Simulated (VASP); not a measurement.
```xyz
2
Lattice="0.0000 3.4177 3.4177 3.3506 0.0670 3.3506 3.3506 3.3506 0.0670" Properties=species:S:1:pos:R:3 pbc="T T T"
K      0.0000     0.0000     0.0000
Br     3.3506     3.4177     3.4177
```

The numbers are results of PBE GGA, VASP's PBE PAW potentials (set 64) (plane waves; VASP), not measurements. Settings: 480 eV cut-off, 6×6×6 Γ-centred mesh, Gaussian smearing of 0.050 eV, potentials K_sv Br.

Task: What does the run give for the energy per atom (σ→0), band gap (on the k-mesh) with the smallest direct gap where there is one?

Result: 
```json
{
 "band gap (on the k-mesh)": "4.27 eV",
 "smallest direct gap (on the k-mesh)": "4.27 eV",
 "energy per atom (σ→0)": "-3.111 eV/atom"
}
```

The absolute energy has meaning only against runs of the same code, potentials and settings.

The compound is KBr in the rock salt structure. This cell was strained or had an atom moved on purpose.
